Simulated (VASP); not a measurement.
A run of VASP 6.6.1:

The input INCAR:

```
ALGO     = Fast           # electronic algorithm
EDIFF    = 1E-4           # SCF threshold, eV
EDIFFG   = -0.08          # ionic threshold
ENCUT    = 520            # plane-wave cutoff, eV
GGA      = PE             # functional
IBRION   = 2              # ionic algorithm
ISIF     = 3              # what is computed and relaxed
ISMEAR   = 0              # smearing method
LASPH    = T              # aspherical terms in the spheres
LCHARG   = F              # write CHGCAR
LREAL    = F              # projectors in reciprocal space
LWAVE    = F              # write WAVECAR
NELM     = 60             # most SCF steps
NSW      = 24             # ionic steps
PREC     = Normal         # precision mode
SIGMA    = 0.15           # smearing width, eV
```

The input KPOINTS:

```
k-points
0
Gamma
  6 6 6
```

The input POSCAR:

```
SnF3
1.0
    0.0000000000      3.2970816000      3.2970816000
    3.2970816000      0.0000000000      3.2970816000
    3.2970816000      3.2970816000      0.0000000000
Sn F
1 3
Direct
    0.0000000000      0.0000000000      0.0000000000
    0.5000000000      0.5000000000      0.5000000000
    0.2500000000      0.2500000000      0.2500000000
    0.7500000000      0.7500000000      0.7500000000
```

Potentials or basis: VASP PAW PBE potentials, release 64 (Sn_d, F).

The run is started by

```sh
$ cat potpaw_PBE.64/Sn_d/POTCAR potpaw_PBE.64/F/POTCAR > POTCAR
$ mpirun -np 1 vasp_std > vasp.out
```

Hardware: 1 thread of Intel(R) Xeon(R) 6975P-C (Granite Rapids) (shared host).

Estimate the wall time of this run.

Wall time 32 s on 1 thread of Intel(R) Xeon(R) 6975P-C (Granite Rapids), with other jobs on the host, peak memory 0.17 GiB. Counts: scf iterations 51, k points 16, ion steps 5.
